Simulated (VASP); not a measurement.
# GeCl2: band edges, masses and strain, part 2 of 8

The runs below take GeCl2 at its given cell and follow the band edges through several levels. The cell is generated by rule, not measured, and may not be a known phase.

VASP 6.6.1, plane waves and PAW; the level of theory is named at each step.

So far, least gap on mesh and path (eV): step 3 (bands on a dense mesh) 1.71.

**4. Effective masses**

Level of this step: LDA; plane waves and PAW (Ge_d, Cl); invented cell (VASP).

Masses follow from the curvature at each edge; two step lengths test the parabola and the numerical noise.

Input file INCAR:

```
SYSTEM = GeCl2
PREC = Accurate
ENCUT = 410
EDIFF = 1E-08
NELM = 100
ISMEAR = 0
SIGMA = 0.02
LREAL = .FALSE.
ALGO = Normal
GGA = CA
NBANDS = 20
LORBIT = 11
LWAVE = .FALSE.
LCHARG = .FALSE.
KPAR = 4
```

Input file POSCAR:

```
GeCl2
1.0
    0.0000000000      3.0502600000      3.0502600000
    3.0502600000      0.0000000000      3.0502600000
    3.0502600000      3.0502600000      0.0000000000
Ge Cl
1 2
Direct
    0.0000000000      0.0000000000      0.0000000000
    0.2500000000      0.2500000000      0.2500000000
    0.7500000000      0.7500000000      0.7500000000
```

Input file KPOINTS:

```
Automatic mesh
0
Gamma
8 8 8
0 0 0
```

Input file KPOINTS_OPT:

```
points round the band edges
26
Reciprocal
  0.5000000000   0.0000000000   0.0000000000 1
  0.1739130400   0.0000000000   0.1739130400 1
  0.5000000000  -0.0038837117  -0.0038837117 1
  0.5000000000   0.0038837117   0.0038837117 1
  0.4961162883   0.0000000000  -0.0038837117 1
  0.5038837117   0.0000000000   0.0038837117 1
  0.4961162883  -0.0038837117   0.0000000000 1
  0.5038837117   0.0038837117   0.0000000000 1
  0.5000000000  -0.0145639187  -0.0145639187 1
  0.5000000000   0.0145639187   0.0145639187 1
  0.4854360813   0.0000000000  -0.0145639187 1
  0.5145639187   0.0000000000   0.0145639187 1
  0.4854360813  -0.0145639187   0.0000000000 1
  0.5145639187   0.0145639187   0.0000000000 1
  0.1739130400  -0.0038837117   0.1700293283 1
  0.1739130400   0.0038837117   0.1777967517 1
  0.1700293283   0.0000000000   0.1700293283 1
  0.1777967517   0.0000000000   0.1777967517 1
  0.1700293283  -0.0038837117   0.1739130400 1
  0.1777967517   0.0038837117   0.1739130400 1
  0.1739130400  -0.0145639187   0.1593491213 1
  0.1739130400   0.0145639187   0.1884769587 1
  0.1593491213   0.0000000000   0.1593491213 1
  0.1884769587   0.0000000000   0.1884769587 1
  0.1593491213  -0.0145639187   0.1739130400 1
  0.1884769587   0.0145639187   0.1739130400 1
```

The projector-augmented-wave data sets are Ge_d and Cl (LDA family, release 64).

On the command line:

```bash
> mpirun -np 4 vasp_std
```

Output:

```text
[... set-up lines as in an earlier step ...]
 entering main loop
       N       E                     dE             d eps       ncg     rms          rms(c)
[... 10 cycles as in an earlier step ...]
DAV:  11    -0.113955079363E+02   -0.27606E-05   -0.91432E-06  1280   0.269E-02    0.731E-03
DAV:  12    -0.113955077200E+02    0.21628E-06   -0.30709E-06  1448   0.288E-02    0.169E-03
DAV:  13    -0.113955077870E+02   -0.67067E-07   -0.37067E-07  1644   0.705E-03    0.108E-03
DAV:  14    -0.113955077717E+02    0.15360E-07   -0.11726E-07  1492   0.463E-03    0.222E-04
DAV:  15    -0.113955077721E+02   -0.44565E-09   -0.48741E-09   748   0.662E-04
   1 F= -.11395508E+02 E0= -.11395508E+02  d E =-.227869E-41
 Start KPOINTS_OPT (optional k-point list driver)
k-point batch [1-26\26]
       N       E                     dE             ncg
DAV:   1     0.592759658063E+02   -0.12347E+05     1244
DAV:   2    -0.512170567459E+04   -0.51810E+04     1132
DAV:   3    -0.583675929048E+04   -0.71505E+03     1212
DAV:   4    -0.586308417890E+04   -0.26325E+02     1152
DAV:   5    -0.586373942607E+04   -0.65525E+00     1232
DAV:   6    -0.586376013424E+04   -0.20708E-01     1152
DAV:   7    -0.586376118626E+04   -0.10520E-02     1304
DAV:   8    -0.586376123764E+04   -0.51377E-04     1168
DAV:   9    -0.586376124060E+04   -0.29600E-05     1172
DAV:  10    -0.586376124077E+04   -0.16403E-06      904
DAV:  11    -0.586376124077E+04   -0.67266E-08      640
```

Elapsed: 11 s, on 4 MPI ranks of Intel Xeon Platinum 8488C (Sapphire Rapids), shared host; peak memory 0.61 GiB; 41 s of CPU time.

From OUTCAR (step 4):

```text
The static configuration has the point symmetry O_h .

 Found     29 irreducible k-points:

   NELECT =      28.0000    total number of electrons

 E-fermi :   4.8260

 k-point     1 :       0.0000    0.0000    0.0000
  band No.  band energies     occupation
    ...
     10       0.4157      2.00000
     11       0.4157      2.00000
     12       2.1403      2.00000
     13       2.1403      2.00000
     14       2.1403      2.00000
     15       6.6132      0.00000
     16       6.6132      0.00000
     17       6.6132      0.00000
     18      11.6317      0.00000
     19      11.6317      0.00000
    ...

 k-point     2 :       0.1250    0.0000    0.0000
  band No.  band energies     occupation
    ...
     10       0.3872      2.00000
     11       0.3872      2.00000
     12       2.0199      2.00000
     13       2.0199      2.00000
     14       2.9885      2.00000
     15       6.8075      0.00000
     16       6.8455      0.00000
     17       6.8455      0.00000
     18      11.9964      0.00000
     19      11.9964      0.00000
    ...

  Total        3.9733306      3.9733306      3.9733306      0.0000000     -0.0000000     -0.0000000
  in kB      112.1565672    112.1565672    112.1565672      0.0000000     -0.0000000     -0.0000000
  external PRESSURE =     112.1565672 kB  Pullay stress =       0.0000000 kB

 POSITION                                       TOTAL-FORCE (eV/Angst)
 -----------------------------------------------------------------------------------
      0.00000      0.00000      0.00000         0.000000      0.000000     -0.000000
      1.52513      1.52513      1.52513        -0.000000     -0.000000     -0.000000
      4.57539      4.57539      4.57539         0.000000     -0.000000      0.000000
 -----------------------------------------------------------------------------------
    total drift:                               -0.000000     -0.000000      0.000000

  FREE ENERGIE OF THE ION-ELECTRON SYSTEM (eV)
  ---------------------------------------------------
  free  energy   TOTEN  =       -11.3955077721 eV

  energy  without entropy=      -11.3955077721  energy(sigma->0) =      -11.39550777

[... 9 parts as in an earlier step ...]

[... 5 further parts left out ...]
```

This step gave:

```yaml
scf_cycles: 15
bands: 20
irreducible_k_points: 29
fermi_energy: 4.826 eV
pressure: 11.22 GPa
least_direct_gap_at_k: 0.25, 0.125, 0
```

Central differences; holes have negative curvature. Effective masses along the Cartesian axes:

```tsv
edge	band from the gap	direction	step (Å⁻¹)	mass (electron masses)
VBM	-1	x	0.008	-0.7923
VBM	-1	y	0.008	-0.7923
VBM	-1	z	0.008	-0.7923
VBM	-1	x	0.03	-0.794
VBM	-1	y	0.03	-0.794
VBM	-1	z	0.03	-0.794
CBM	1	x	0.008	0.3209
CBM	1	y	0.008	0.7379
CBM	1	z	0.008	0.3209
CBM	1	x	0.03	0.3216
CBM	1	y	0.03	0.7406
CBM	1	z	0.03	0.3216
```

The run ends at a pressure of 11.22 GPa.

**5. Bands with spin-orbit coupling**

This step: LDA, spin-orbit coupling; plane waves and PAW (Ge_d, Cl); invented cell (VASP 6.6.1).

Spin-orbit coupling can split and shift the band edges, more so for heavy elements, so the bands are solved again with spinors.

Input file INCAR:

```
SYSTEM = GeCl2
PREC = Accurate
ENCUT = 410
EDIFF = 1E-06
NELM = 100
ISMEAR = 0
SIGMA = 0.02
LREAL = .FALSE.
ALGO = Normal
GGA = CA
LNONCOLLINEAR = .TRUE.
MAGMOM = 0 0 0 0 0 0 0 0 0
NBANDS = 40
GGA_COMPAT = .FALSE.
LASPH = .TRUE.
LSORBIT = .TRUE.
LORBIT = 11
LWAVE = .FALSE.
LCHARG = .FALSE.
KPAR = 4
ISIF = 2
```

POSCAR is that of step 4.

KPOINTS is that of step 4.

Input file KPOINTS_OPT:

```
Line mode
16
Line-mode
Reciprocal
  0.00000000   0.00000000   0.00000000 GAMMA
  0.50000000   0.00000000   0.50000000 X

  0.50000000   0.00000000   0.50000000 X
  0.50000000   0.25000000   0.75000000 W

  0.50000000   0.25000000   0.75000000 W
  0.37500000   0.37500000   0.75000000 K

  0.37500000   0.37500000   0.75000000 K
  0.00000000   0.00000000   0.00000000 GAMMA

  0.00000000   0.00000000   0.00000000 GAMMA
  0.50000000   0.50000000   0.50000000 L

  0.50000000   0.50000000   0.50000000 L
  0.62500000   0.25000000   0.62500000 U

  0.62500000   0.25000000   0.62500000 U
  0.50000000   0.25000000   0.75000000 W

  0.50000000   0.25000000   0.75000000 W
  0.50000000   0.50000000   0.50000000 L

  0.50000000   0.50000000   0.50000000 L
  0.37500000   0.37500000   0.75000000 K

  0.62500000   0.25000000   0.62500000 U
  0.50000000   0.00000000   0.50000000 X
```

On the command line:

```bash
> mpirun -np 4 vasp_ncl
```

Output:

```text
[... set-up lines as in an earlier step ...]
 entering main loop
       N       E                     dE             d eps       ncg     rms          rms(c)
DAV:   1     0.272777290518E+03    0.27278E+03   -0.11176E+04  3112   0.246E+03
DAV:   2     0.367839299743E+02   -0.23599E+03   -0.22189E+03  2464   0.734E+02
DAV:   3    -0.896366303582E+01   -0.45748E+02   -0.44577E+02  2736   0.165E+02
DAV:   4    -0.116489692543E+02   -0.26853E+01   -0.26778E+01  2720   0.498E+01
DAV:   5    -0.117282719828E+02   -0.79303E-01   -0.79289E-01  2808   0.840E+00    0.844E+00
DAV:   6    -0.114214147591E+02    0.30686E+00   -0.46150E-01  3296   0.607E+00    0.515E+00
DAV:   7    -0.114068734330E+02    0.14541E-01   -0.15886E-01  2912   0.242E+00    0.201E+00
DAV:   8    -0.114049787071E+02    0.18947E-02   -0.25362E-02  3168   0.185E+00    0.421E-01
DAV:   9    -0.114044793509E+02    0.49936E-03   -0.13153E-03  3064   0.443E-01    0.881E-02
DAV:  10    -0.114044014628E+02    0.77888E-04   -0.64377E-04  3152   0.290E-01    0.406E-02
DAV:  11    -0.114044091537E+02   -0.76908E-05   -0.69640E-05  2584   0.734E-02    0.132E-02
DAV:  12    -0.114044100769E+02   -0.92319E-06   -0.32438E-06  2632   0.183E-02
   1 F= -.11404410E+02 E0= -.11404410E+02  d E =-.592164E-16  mag=     0.0000     0.0000    -0.0000
 Start KPOINTS_OPT (optional k-point list driver)
k-point batch [1-29\160]
       N       E                     dE             ncg
DAV:   1     0.170694190562E+04   -0.14603E+05     3088
DAV:   2    -0.514209887915E+04   -0.68490E+04     2480
DAV:   3    -0.646771704330E+04   -0.13256E+04     2720
DAV:   4    -0.654843208758E+04   -0.80715E+02     2720
DAV:   5    -0.655076204596E+04   -0.23300E+01     2712
DAV:   6    -0.655085272537E+04   -0.90679E-01     2912
DAV:   7    -0.655085649792E+04   -0.37725E-02     2832
DAV:   8    -0.655085667102E+04   -0.17309E-03     3008
DAV:   9    -0.655085667826E+04   -0.72439E-05     2024
DAV:  10    -0.655085667864E+04   -0.37689E-06     1680
[...]
k-point batch [146-160\160]
       N       E                     dE             ncg
DAV:   1     0.114485253693E+05   -0.11417E+05     1624
DAV:   2     0.788755280665E+04   -0.35610E+04     1288
DAV:   3     0.719542830570E+04   -0.69212E+03     1424
DAV:   4     0.715444384967E+04   -0.40984E+02     1464
DAV:   5     0.715328995065E+04   -0.11539E+01     1456
DAV:   6     0.715324481406E+04   -0.45137E-01     1592
DAV:   7     0.715324306757E+04   -0.17465E-02     1512
DAV:   8     0.715324298746E+04   -0.80114E-04     1624
DAV:   9     0.715324298431E+04   -0.31432E-05     1016
DAV:  10     0.715324298419E+04   -0.12642E-06      952
```

Elapsed: 2 min, on 4 MPI ranks; peak memory 1.1 GiB; 8 min of CPU time.

OUTCAR, selected parts (step 5):

```text
   k-points           NKPTS =     29   k-points in BZ     NKDIM =     29   number of bands    NBANDS=     40

   NELECT =      28.0000    total number of electrons

 E-fermi :   4.7465

 k-point     1 :       0.0000    0.0000    0.0000
  band No.  band energies     occupation
    ...
     24       2.0313      1.00000
     25       2.1940      1.00000
     26       2.1940      1.00000
     27       2.1940      1.00000
     28       2.1940      1.00000
     29       6.4857      0.00000
     30       6.4857      0.00000
     31       6.6750      0.00000
     32       6.6750      0.00000
     33       6.6750      0.00000
    ...

  Total        4.0353088      4.0353088      4.0353088     -0.0000000     -0.0000000      0.0000000
  in kB      113.9060465    113.9060465    113.9060465     -0.0000000     -0.0000000      0.0000000
  external PRESSURE =     113.9060465 kB  Pullay stress =       0.0000000 kB

 POSITION                                       TOTAL-FORCE (eV/Angst)
 -----------------------------------------------------------------------------------
      0.00000      0.00000      0.00000        -0.000000     -0.000000     -0.000000
      1.52513      1.52513      1.52513         0.000000      0.000000      0.000000
      4.57539      4.57539      4.57539        -0.000000      0.000000     -0.000000
 -----------------------------------------------------------------------------------
    total drift:                               -0.000000      0.000000      0.000000

  FREE ENERGIE OF THE ION-ELECTRON SYSTEM (eV)
  ---------------------------------------------------
  free  energy   TOTEN  =       -11.4044100769 eV

  energy  without entropy=      -11.4044100769  energy(sigma->0) =      -11.40441008

 Spin-Orbit-Coupling matrix elements
 Ion:    1  E_soc:     -0.0113103
 Ion:    2  E_soc:     -0.0032697
 Ion:    3  E_soc:     -0.0032697

 magnetization (x)
# of ion       s       p       d       tot
------------------------------------------
    1       -0.000  -0.000   0.000  -0.000
    2        0.000   0.000   0.000   0.000
    3       -0.000  -0.000   0.000  -0.000
--------------------------------------------------
tot         -0.000  -0.000   0.000  -0.000

 magnetization (y)
# of ion       s       p       d       tot
------------------------------------------
    1       -0.000  -0.000   0.000  -0.000
    2        0.000  -0.000   0.000  -0.000
    3        0.000   0.000   0.000   0.000
--------------------------------------------------
tot          0.000  -0.000   0.000  -0.000

 magnetization (z)
# of ion       s       p       d       tot
------------------------------------------
    1        0.000  -0.000   0.000   0.000
    2        0.000   0.000   0.000   0.000
    3       -0.000   0.000   0.000   0.000
--------------------------------------------------
tot          0.000   0.000   0.000   0.000

[... 7 parts as in an earlier step ...]

[... 9 further parts left out ...]
```

LASPH is switched on together with spin-orbit coupling, so the change from the scalar run holds both.

This step gave:

* SCF cycles: 12
* bands: 40
* Fermi energy: 4.747 eV
* pressure: 11.39 GPa
* least gap on mesh and path: 1.708 eV
* least direct gap on mesh and path: 3.228 eV
* conduction bottom at k: 0.1667, 0, 0.1667

The spin moment in the PAW sphere vanishes on all atoms.

On-site spin-orbit energy by atom:

```tsv
atom	on-site spin-orbit energy (eV)
Ge1	-0.0113
Cl2	-0.0033
Cl3	-0.0033
```

The electronic bands at the labelled points (eV, zero at the valence-band top; v1 is the highest filled band, c1 the lowest empty one):

```tsv
point	v4	v3	v2	v1	c1	c2	c3	c4
Γ	-2.45	-2.45	-2.45	-2.45	1.85	1.85	2.03	2.03
0.47 of the way	-1.82	-1.82	-1.74	-1.74	1.78	1.78	3.56	3.56
X	-1.23	-1.23	-0.77	-0.77	2.88	2.88	5.54	5.54
0.53 of the way	-1.20	-1.20	-0.86	-0.86	3.69	3.69	4.60	4.60
W	-1.09	-1.09	-0.97	-0.97	3.93	3.93	4.60	4.60
0.47 of the way	-1.14	-1.14	-0.95	-0.95	4.14	4.14	4.36	4.36
K	-1.19	-1.19	-0.93	-0.93	4.19	4.19	4.60	4.60
0.47 of the way	-1.65	-1.65	-0.77	-0.77	2.93	2.93	3.44	3.44
Γ	-2.45	-2.45	-2.45	-2.45	1.85	1.85	2.03	2.03
0.47 of the way	-2.83	-2.83	-0.79	-0.79	2.66	2.66	2.82	2.82
L	-3.36	-3.36	0.00	0.00	4.07	4.07	4.26	4.26
0.47 of the way	-2.05	-2.05	-0.39	-0.39	4.20	4.20	4.37	4.37
U	-1.19	-1.19	-0.93	-0.93	4.19	4.19	4.60	4.60
0.53 of the way	-1.14	-1.14	-0.95	-0.95	4.14	4.14	4.36	4.36
W	-1.09	-1.09	-0.97	-0.97	3.93	3.93	4.60	4.60
0.53 of the way	-1.93	-1.93	-0.49	-0.49	4.17	4.17	4.42	4.42
L	-3.36	-3.36	0.00	0.00	4.07	4.07	4.26	4.26
0.53 of the way	-1.84	-1.84	-0.49	-0.49	4.22	4.22	4.41	4.41
K	-1.19	-1.19	-0.93	-0.93	4.19	4.19	4.60	4.60
jump to U	-1.19	-1.19	-0.93	-0.93	4.19	4.19	4.60	4.60
0.47 of the way	-1.45	-1.45	-0.82	-0.82	3.38	3.38	5.08	5.08
X	-1.23	-1.23	-0.77	-0.77	2.88	2.88	5.54	5.54
```

Of the projections kept (Ge, Cl), the largest for each band there; the rest of the weight can lie on other orbitals:

```tsv
point	v4	v3	v2	v1	c1	c2	c3	c4
Γ	Cl 0.83	Cl 0.83	Cl 0.83	Cl 0.83	Ge 0.67	Ge 0.67	Ge 0.68	Ge 0.68
X	Cl 0.98	Cl 0.98	Cl 1.00	Cl 1.00	Ge 0.77	Ge 0.77	Ge 0.70	Ge 0.70
W	Cl 0.98	Cl 0.98	Cl 0.97	Cl 0.97	Ge 0.93	Ge 0.93	Ge 0.66	Ge 0.66
K	Cl 0.59	Cl 0.59	Cl 0.99	Cl 0.99	Ge 0.62	Ge 0.62	Ge 0.79	Ge 0.79
Γ	Cl 0.83	Cl 0.83	Cl 0.83	Cl 0.83	Ge 0.67	Ge 0.67	Ge 0.68	Ge 0.68
L	Cl 0.96	Cl 0.96	Cl 0.70	Cl 0.70	Ge 0.66	Ge 0.66	Ge 0.66	Ge 0.66
```

(Continued in part 3 of 8.)

[Lines on the potential files, build, host, timing and source positions are cut from VASP's logs without a mark.]

[Logs are printed without paths, hosts, clocks, repeated set-up lines and the standing remarks that a program may print on its own settings, such as how far it seeks lower states.]

[Hosts, paths, dates, database ids (printed as entryN), source tags and the programs' standing remarks are cut or masked in the printed files.]

[In band tables of VASP the shares of atoms and orbitals are scaled to a sum of 1 inside the atoms' spheres.]
